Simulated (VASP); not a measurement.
Method: vdW-DF2, VASP's PBE PAW potentials (set 64) (plane waves; VASP). For the first row: Run with 520 eV cut-off, 7×7×7 Γ-centred mesh, Gaussian smearing of 0.050 eV, potentials Sr_sv Te.

```
system            energy (eV/atom)
----------------  ----------------
SrTe (rock salt)           -1.9438
Sr (fcc)                    0.8356
Te (trig)                  -1.0022
```

The references are the elements' solids at the same level; no temperature or zero-point terms are added.  Spin-orbit coupling is left out.

Question: What is the formation energy per atom of SrTe?

Answer: The references average (1×(0.8356) + 1×(-1.0022))/2 = -0.0833 eV, so the formation energy is -1.9438 − (-0.0833) = -1.861 eV/atom.
